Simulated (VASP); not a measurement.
# TiNb (Cmmm) in VASP: a series of runs

The runs below take TiNb through single point, with r2SCAN.

Program: VASP 6.6.1. These are calculated values, not measurements. Logs are shortened: lines on timing, memory, paths and dates and some standing lists are left out, and cuts for length are marked.

### 1 The cell of the first run

It takes space group Cmmm (No. 65, orthorhombic). The conventional cell has a = 3.300 Å, b = 4.667 Å, c = 4.667 Å, α = 90.00°, β = 90.00°, γ = 90.00°. Nb (site symmetry mmm) has 6 Nb at 2.86 to 3.30 Å and 8 Ti at 2.86 to 3.30 Å within 3.8 Å. Ti (site symmetry mmm) has 6 Ti at 2.86 to 3.30 Å and 8 Nb at 2.86 to 3.30 Å within 3.8 Å.

### 2 Single point, r2SCAN

The input, POSCAR:

```
TiNb
1.0
   -1.6499080900      1.6499080900      1.6499080900
    1.6499080900     -1.6499080900      1.6499080900
    3.2998161900      3.2998161900      0.0000000000
Nb Ti
1 1
Direct
    0.0000000000      0.0000000000      0.0000000000
    0.5000000000      0.5000000000      0.5000000000
```

The input, INCAR.step1:

```
PREC = Accurate ; ENCUT = 550
ISMEAR = 0 ; SIGMA = 0.1
LREAL = False ; LASPH = True
NELM = 120 ; NBANDS = 20
GGA = PE ; ALGO = Normal
EDIFF = 1E-5 ; LWAVE = True
LCHARG = False ; GGA_COMPAT = False
```

The input, INCAR.step2:

```
PREC = Accurate ; ENCUT = 550
EDIFF = 1E-6 ; ISMEAR = 0
SIGMA = 0.1 ; LREAL = False
LASPH = True ; NELM = 120
ALGO = Normal ; ISIF = 2
LWAVE = False ; LCHARG = True
METAGGA = R2SCAN ; LMIXTAU = True
LELF = True ; LVHAR = True
NBANDS = 20 ; ISTART = 1
GGA_COMPAT = False
```

The input, KPOINTS:

```
Automatic mesh
0
Gamma
  6 6 4
```

Potentials or basis: VASP PAW PBE potentials, release 64 (Nb_sv, Ti_sv).

Started as:

```
$ cat potpaw_PBE.64/Nb_sv/POTCAR potpaw_PBE.64/Ti_sv/POTCAR > POTCAR
$ cp INCAR.step1 INCAR
$ mpirun -np 1 vasp_std > vasp.out
$ cp INCAR.step2 INCAR
$ mpirun -np 1 vasp_std > vasp.out
```

OUTCAR:

```text
PREC = Accurate
   ENCUT = 550
   EDIFF = 1E-6
   ISMEAR = 0
   LREAL = False
   LASPH = True
   NELM = 120
   ISIF = 2
   METAGGA = R2SCAN
   ISTART = 1

 ion  position               nearest neighbor table
   1  0.000  0.000  0.000-   2 2.86   2 2.86   2 2.86   2 2.86
   2  0.500  0.500  0.500-   1 2.86   1 2.86   1 2.86   1 2.86

  LATTYP: Found a base centered orthorhombic cell.
 ALAT       =     3.2998161800
 B/A-ratio  =     1.4142135624
 C/A-ratio  =     1.4142135667

  Lattice vectors:

 A1 = (  -1.6499080900,   1.6499080900,   1.6499080900)
 A2 = (   1.6499080900,  -1.6499080900,   1.6499080900)
 A3 = (   3.2998161900,   3.2998161900,   0.0000000000)

Analysis of symmetry for initial positions (statically):
=====================================================================
 Subroutine PRICEL returns:
 Original cell was already a primitive cell.

 Routine SETGRP: Setting up the symmetry group for a
 base centered orthorhombic supercell.

 Subroutine GETGRP returns: Found  8 space group operations
 (whereof  8 operations were pure point group operations)
 out of a pool of  8 trial point group operations.

The static configuration has the point symmetry D_2h.

Analysis of symmetry for dynamics (positions and initial velocities):
=====================================================================
 Subroutine PRICEL returns:
 Original cell was already a primitive cell.

 Routine SETGRP: Setting up the symmetry group for a
 base centered orthorhombic supercell.

 Subroutine GETGRP returns: Found  8 space group operations
 (whereof  8 operations were pure point group operations)
 out of a pool of  8 trial point group operations.

The dynamic configuration has the point symmetry D_2h.

 Subroutine INISYM returns: Found  8 space group operations
 (whereof  8 operations are pure point group operations),
 and found     1 'primitive' translations

----------------------------------------------------------------------------------------

                                     Primitive cell

  volume of cell :      35.9310

  direct lattice vectors                    reciprocal lattice vectors
    -1.649908090  1.649908090  1.649908090    -0.151523592  0.151523592  0.303047184
     1.649908090 -1.649908090  1.649908090     0.151523592 -0.151523592  0.303047184
     3.299816190  3.299816190  0.000000000     0.151523591  0.151523591  0.000000000

  length of vectors
     2.857724640  2.857724640  4.666644809     0.371155484  0.371155484  0.214286718

  position of ions in fractional coordinates (direct lattice)
     0.000000000  0.000000000  0.000000000
     0.500000000  0.500000000  0.500000000

  ion indices of the primitive-cell ions
   primitive index   ion index
                 1           1
                 2           2

----------------------------------------------------------------------------------------

 KPOINTS: Automatic mesh

Automatic generation of k-mesh.
 Grid dimensions read from file:
 generate k-points for:    6    6    4

 Generating k-lattice:

  Cartesian coordinates                     Fractional coordinates (reciprocal lattice)
    -0.025253932  0.025253932  0.050507864     0.166666667  0.000000000  0.000000000
     0.025253932 -0.025253932  0.050507864     0.000000000  0.166666667  0.000000000
     0.037880898  0.037880898  0.000000000     0.000000000  0.000000000  0.250000000

  Length of vectors
     0.061859247  0.061859247  0.053571679

  Shift w.r.t. Gamma in fractional coordinates (k-lattice)
     0.000000000  0.000000000  0.000000000

 Subroutine IBZKPT returns following result:
 ===========================================

 Found     39 irreducible k-points:

 Following reciprocal coordinates:
            Coordinates               Weight
  0.000000  0.000000  0.000000      1.000000
  0.166667  0.000000  0.000000      4.000000
  0.333333  0.000000  0.000000      4.000000
  0.500000  0.000000  0.000000      2.000000
  0.166667  0.166667  0.000000      2.000000
  0.333333  0.166667  0.000000      4.000000
[... 16 lines left out ...]
  0.333333  0.333333  0.250000      4.000000
  0.500000  0.333333  0.250000      8.000000
 [... further k-points ...]
   k-points           NKPTS =     39   k-points in BZ     NKDIM =     39   number of bands    NBANDS=     20
   number of dos      NEDOS =    301   number of ions     NIONS =      2
   total plane-waves  NPLWV =  20736
   dimension x,y,z NGX =    24 NGY =   24 NGZ =   36
   dimension x,y,z NGXF=    48 NGYF=   48 NGZF=   72
   ions per type =               1   1
   NGX,Y,Z   is equivalent  to a cutoff of  13.96, 13.96, 12.82 a.u.
   NGXF,Y,Z  is equivalent  to a cutoff of  27.92, 27.92, 25.65 a.u.
 SYSTEM =  unknown system
   PREC   = accura    normal or accurate (medium, high low for compatibility)
   ISTART =      1    job   : 0-new  1-cont  2-samecut
   ICHARG =      0    charge: 1-file 2-atom 10-const
   ISPIN  =      1    spin polarized calculation?
   LNONCOLLINEAR =      F non collinear calculations
   LSORBIT =      F    spin-orbit coupling
   LASPH  =      T    aspherical Exc in radial PAW
   ENCUT  =  550.0 eV  40.42 Ry    6.36 a.u.   5.46  5.46  8.92*2*pi/ulx,y,z
   NELM   =    120;   NELMIN=  2; NELMDL=  0     # of ELM steps
   EDIFF  = 0.1E-05   stopping-criterion for ELM
   LREAL  =      F    real-space projection
   EDIFFG = 0.1E-04   stopping-criterion for IOM
   NSW    =      0    number of steps for IOM
   IBRION =     -1    ionic relax: 0-MD 1-quasi-New 2-CG
   NFREE  =      0    steps in history (QN), initial steepest desc. (CG)
   ISIF   =      2    stress and relaxation
   ISYM   =      2    0-nonsym 1-usesym 2-fastsym
   POTIM  = 0.5000    time-step for ionic-motion
   TEBEG  =    0.0;   TEEND  =   0.0 temperature during run
   PSTRESS=    0.0 pullay stress
   NELECT =      25.0000    total number of electrons
   NUPDOWN=      -1.0000    fix difference up-down
   EMIN   =  10.00;   EMAX   =-10.00  energy-range for DOS
   EFERMI =   0.00;   METHOD = LEGACY
   ISMEAR =     0;   SIGMA  =   0.10  broadening in eV -4-tet -1-fermi 0-gaus
   EFERMI_NEDOS =   21; number of points for ismear=-14 and -15
   IALGO  =     38    algorithm
   IMIX   =      4    mixing-type and parameters
     AMIX     =   0.40;   BMIX     =  1.00
     AMIX_MAG =   1.60;   BMIX_MAG =  1.00
  volume/ion in A,a.u.               =      17.97       121.24
  Fermi-wavevector in a.u.,A,eV,Ry     =   1.450658  2.741346 28.632224  2.104409
  Thomas-Fermi vector in A             =   2.568245
   LORBIT       =      0    0 simple, 1 ext, 2 COOP (PROOUT), +10 PAW based schemes
   METAGGA = R2SCAN    functional components
   LHFCALC =     F    Hartree Fock is set to
   AEXX    =    0.0000 exact exchange contribution
   IVDW    =     0    specifies the selected vdW correction
   LEPSILON=     F    determine dielectric tensor
   LRPA    =     F    only Hartree local field effects (RPA)
 non-spin polarized calculation
 Gauss-broadening in eV      SIGMA  =   0.10
  energy-cutoff  :      550.00
  volume of cell :       35.93
 maximum number of plane-waves:      1076
 NGX is ok and might be reduce to    24
   NGX = 11   NGY = 11   NGZ = 17

 number of electron      25.0000002 magnetization

 Free energy of the ion-electron system (eV)
  ---------------------------------------------------
  ext. energy  EPLUGINS =         0.00000000
  ---------------------------------------------------
  free energy    TOTEN  =       -37.64944112 eV

  energy without entropy =      -37.62846455  energy(sigma->0) =      -37.63895283

 E-fermi :   9.4814     XC(G=0): -12.9474

 val. band max:        9.4781918218   @ k =  -0.3333   0.1667   0.2500
 cond. band min:       9.4918342527   @ k =   0.3333   0.0000   0.0000
 fundamental gap:      0.0136424310
 Fermi energy:         9.4813769236

 k-point     1 :       0.0000    0.0000    0.0000
  band No.  band energies     occupation
      1     -49.4506      2.00000
      2     -46.5799      2.00000
      3     -24.7096      2.00000
      4     -24.4502      2.00000
      5     -24.3873      2.00000
      6     -21.8937      2.00000
[... 12 lines left out ...]
     19      13.5177      0.00000
     20      14.7899      0.00000

 k-point     2 :       0.1667    0.0000    0.0000
  band No.  band energies     occupation
      1     -49.4351      2.00000
      2     -46.5472      2.00000
      3     -24.6768      2.00000
      4     -24.5400      2.00000
      5     -24.4161      2.00000
      6     -21.8815      2.00000
[... 12 lines left out ...]
     19      13.5620      0.00000
     20      16.1235      0.00000

 k-point     3 :       0.3333    0.0000    0.0000
  band No.  band energies     occupation
      1     -49.4039      2.00000
      2     -46.4808      2.00000
      3     -24.7609      2.00000
      4     -24.6106      2.00000
      5     -24.4277      2.00000
      6     -22.1826      2.00000
[... 12 lines left out ...]
     19      13.4797      0.00000
     20      18.8858      0.00000

 k-point     4 :       0.5000    0.0000    0.0000
  band No.  band energies     occupation
      1     -49.3883      2.00000
      2     -46.4473      2.00000
      3     -24.8713      2.00000
      4     -24.5772      2.00000
      5     -24.4313      2.00000
      6     -22.4351      2.00000
[... 12 lines left out ...]
     19      14.8670      0.00000
     20      16.7711      0.00000

 k-point     5 :       0.1667    0.1667    0.0000
  band No.  band energies     occupation
      1     -49.4169      2.00000
      2     -46.5093      2.00000
      3     -24.6299      2.00000
      4     -24.5858      2.00000
      5     -24.5129      2.00000
      6     -21.8780      2.00000
[... 12 lines left out ...]
     19      13.8075      0.00000
     20      17.9612      0.00000
[... 353 lines left out ...]
      6     -22.0866      2.00000
[... 12 lines left out ...]
     19      13.5619      0.00000
     20      15.6202      0.00000

 k-point    22 :      -0.1667    0.1667    0.2500
  band No.  band energies     occupation
      1     -49.4241      2.00000
      2     -46.5255      2.00000
      3     -24.6437      2.00000
      4     -24.5224      2.00000
      5     -24.5017      2.00000
      6     -21.8910      2.00000
[... 12 lines left out ...]
     19      13.6458      0.00000
     20      14.3341      0.00000

 k-point    23 :       0.3333    0.3333    0.2500
  band No.  band energies     occupation
      1     -49.3653      2.00000
      2     -46.3951      2.00000
      3     -24.7758      2.00000
      4     -24.7048      2.00000
      5     -24.5702      2.00000
      6     -22.1627      2.00000
[... 12 lines left out ...]
     19      15.7946      0.00000
     20      18.1794      0.00000

 k-point    24 :       0.5000    0.3333    0.2500
  band No.  band energies     occupation
      1     -49.3576      2.00000
      2     -46.3768      2.00000
      3     -24.8620      2.00000
      4     -24.6528      2.00000
      5     -24.5621      2.00000
      6     -22.3558      2.00000
[... 12 lines left out ...]
     19      15.7998      0.00000
     20      17.5116      0.00000

 [... further k-points ...]

------------------------ aborting loop because EDIFF is reached ----------------------------------------

  FORCE on cell =-STRESS in cart. coord.  units (eV):
  Direction    XX          YY          ZZ          XY          YZ          ZX
  --------------------------------------------------------------------------------------
  -------------------------------------------------------------------------------------
  Total       -0.8169379     -0.8169379     -0.5061857     -0.0398742      0.0000000      0.0000000
  in kB      -36.4275838    -36.4275838    -22.5710217     -1.7780061      0.0000000      0.0000000
  external PRESSURE =     -31.8087297 kB  Pullay stress =       0.0000000 kB

 VOLUME and BASIS-vectors are now :
 -----------------------------------------------------------------------------
  energy-cutoff  :      550.00
  volume of cell :       35.93
      direct lattice vectors                 reciprocal lattice vectors
    -1.649908090  1.649908090  1.649908090    -0.151523592  0.151523592  0.303047184
     1.649908090 -1.649908090  1.649908090     0.151523592 -0.151523592  0.303047184
     3.299816190  3.299816190  0.000000000     0.151523591  0.151523591  0.000000000

 POSITION                                       TOTAL-FORCE (eV/Angst)
 -----------------------------------------------------------------------------------
      0.00000      0.00000      0.00000         0.000000      0.000000      0.000000
      1.64991      1.64991      1.64991         0.000000      0.000000     -0.000000
 -----------------------------------------------------------------------------------
    total drift:                               -0.000000     -0.000000      0.000000

  FREE ENERGIE OF THE ION-ELECTRON SYSTEM (eV)
  ---------------------------------------------------
  free  energy   TOTEN  =       -37.6494411166 eV

  energy  without entropy=      -37.6284645484  energy(sigma->0) =      -37.63895283
```

It took 2.9 min on 1 thread of Oxide Virtual Turin-like, shared host; peak memory 0.15 GiB.

What came out:

* Free energy: -37.6494 eV
* Pressure: -3.2 GPa
* Band gap on the k mesh: zero (an odd number of electrons rules out a gap without spin polarisation)

Stress tensor (GPa, compression positive):
```
-3.64 -0.18  0.00
-0.18 -3.64  0.00
 0.00  0.00 -2.26
```

Caveat: the k points lie up to 0.39 Å⁻¹ apart, too coarse for converged energies and pressures of a metal; the PAW data sets were made with another functional, which shifts forces and pressure a little.

### 3 Single point, r2SCAN

This run uses another cell than the first one, of 17.50 Å³/atom.

The input, POSCAR:

```
TiNb
1.0
   -1.6286220805      1.6286220805      1.6323662866
    1.6286220805     -1.6286220805      1.6323662866
    3.2915507880      3.2915507880      0.0000000000
Nb Ti
1 1
Direct
    0.0000000000      0.0000000000      0.0000000000
    0.5000000000      0.5000000000      0.5000000000
```

The input, INCAR.step1:

```
SYSTEM = TiNb
PREC = Accurate
ENCUT = 550
ISMEAR = 0
SIGMA = 0.1
LREAL = .FALSE.
LASPH = .TRUE.
NELM = 120
NBANDS = 20
GGA = PE
ALGO = Normal
EDIFF = 1E-5
LWAVE = .TRUE.
LCHARG = .FALSE.
GGA_COMPAT = .FALSE.
```

The input, INCAR.step2:

```
SYSTEM = TiNb
PREC = Accurate
ENCUT = 550
EDIFF = 1E-6
ISMEAR = 0
SIGMA = 0.1
LREAL = .FALSE.
LASPH = .TRUE.
NELM = 120
ALGO = Normal
ISIF = 2
LWAVE = .FALSE.
LCHARG = .TRUE.
METAGGA = R2SCAN
LMIXTAU = .TRUE.
LELF = .TRUE.
LVHAR = .TRUE.
NBANDS = 20
ISTART = 1
GGA_COMPAT = .FALSE.
```

The input, KPOINTS:

```
Automatic mesh
0
G
  16 16 10
  0 0 0
```

Potentials or basis: VASP PAW PBE potentials, release 64 (Nb_sv, Ti_sv).

Started as:

```
$ cat potpaw_PBE.64/Nb_sv/POTCAR potpaw_PBE.64/Ti_sv/POTCAR > POTCAR
$ cp INCAR.step1 INCAR
$ mpirun -np 1 vasp_std > vasp.out
$ cp INCAR.step2 INCAR
$ mpirun -np 1 vasp_std > vasp.out
```

OUTCAR:

```text
SYSTEM = TiNb
   PREC = Accurate
   ENCUT = 550
   EDIFF = 1E-6
   ISMEAR = 0
   LREAL = .FALSE.
   LASPH = .TRUE.
   NELM = 120
   ISIF = 2
   METAGGA = R2SCAN
   ISTART = 1

 ion  position               nearest neighbor table
   1  0.000  0.000  0.000-   2 2.84   2 2.84   2 2.84   2 2.84
   2  0.500  0.500  0.500-   1 2.84   1 2.84   1 2.84   1 2.84

  LATTYP: Found a base centered orthorhombic cell.
 ALAT       =     3.2647325732
 B/A-ratio  =     1.4109697395
 C/A-ratio  =     1.4258306496

  Lattice vectors:
[... 742 lines left out ...]

  FORCE on cell =-STRESS in cart. coord.  units (eV):
  Direction    XX          YY          ZZ          XY          YZ          ZX
  --------------------------------------------------------------------------------------
  -------------------------------------------------------------------------------------
  Total        0.0378792      0.0378792      0.0365019      0.0076300      0.0000000      0.0000000
  in kB        1.7338566      1.7338566      1.6708122      0.3492484      0.0000000      0.0000000
  external PRESSURE =       1.7128418 kB  Pullay stress =       0.0000000 kB

 VOLUME and BASIS-vectors are now :
 -----------------------------------------------------------------------------
  energy-cutoff  :      550.00
  volume of cell :       35.00
      direct lattice vectors                 reciprocal lattice vectors
    -1.628622081  1.628622081  1.632366287    -0.153503998  0.153503998  0.306303802
     1.628622081 -1.628622081  1.632366287     0.153503998 -0.153503998  0.306303802
     3.291550788  3.291550788  0.000000000     0.151904082  0.151904082  0.000000000

 POSITION                                       TOTAL-FORCE (eV/Angst)
 -----------------------------------------------------------------------------------
      0.00000      0.00000      0.00000         0.000000      0.000000     -0.000000
      1.64578      1.64578      1.63237         0.000000      0.000000      0.000000
 -----------------------------------------------------------------------------------
    total drift:                               -0.000000     -0.000000      0.000000

  FREE ENERGIE OF THE ION-ELECTRON SYSTEM (eV)
  ---------------------------------------------------
  free  energy   TOTEN  =       -37.7028791492 eV

  energy  without entropy=      -37.6867175263  energy(sigma->0) =      -37.69479834
```

Wall time 31 min (1 thread of Oxide Virtual Turin-like, shared host); peak memory 0.4 GiB.

Results:

* Free energy: -37.7029 eV
* Pressure: 0.2 GPa
* Band gap on the k mesh: zero (an odd number of electrons rules out a gap without spin polarisation)

Caveat: the PAW data sets were made with another functional, which shifts forces and pressure a little.

(Part 1 of 2 ends here.)
